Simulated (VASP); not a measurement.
OSZICAR of a VASP run on As (a7):

### OSZICAR
```
       N       E                     dE             d eps       ncg     rms          rms(c)
DAV:   1     0.288248082589E+02    0.28825E+02   -0.45818E+03  4174   0.935E+02
DAV:   2    -0.810415901838E+01   -0.36929E+02   -0.35872E+02  6107   0.130E+02
DAV:   3    -0.910481039815E+01   -0.10007E+01   -0.99603E+00  4932   0.246E+01
DAV:   4    -0.910919345613E+01   -0.43831E-02   -0.43797E-02  5789   0.146E+00
DAV:   5    -0.910919991276E+01   -0.64566E-05   -0.64567E-05  5040   0.407E-02    0.520E+00
DAV:   6    -0.907005880393E+01    0.39141E-01   -0.78435E-03  4533   0.640E-01    0.314E+00
DAV:   7    -0.905005822509E+01    0.20001E-01   -0.14078E-02  4335   0.915E-01    0.689E-02
DAV:   8    -0.904998893699E+01    0.69288E-04   -0.20145E-04  4774   0.110E-01    0.196E-02
DAV:   9    -0.904999033337E+01   -0.13964E-05   -0.14901E-05  5343   0.281E-02    0.107E-02
DAV:  10    -0.904998986473E+01    0.46864E-06   -0.10715E-06  3033   0.763E-03
   1 F= -.70725872E+00 E0= -.70712434E+00  d E =-.707259E+00
```

**Question.** Which electronic solver shows in the log?

**Answer.** It is blocked Davidson (ALGO = Normal, or the opening steps of other solvers). The INCAR had ALGO = Normal.

**Question.** Can the final energy be trusted as converged?

**Answer.** The calculation finished and met its thresholds. It stopped with EDIFF = 1E-6, NELM = 100, NSW = 40 and EDIFFG = -0.02 after 1 ionic step (PBEsol GGA, plane waves, VASP's PBE PAW potentials (set 64)).

The crystal is As, started from the a7 structure and relaxed under an external pressure of 45 GPa, which this run also applies (PSTRESS = 450). The F in the last line is therefore an enthalpy, with the pressure–volume term included. At this pressure the a7 distortion has almost vanished: each atom has six neighbours at 2.46 Å, and the structure is nearly simple cubic.
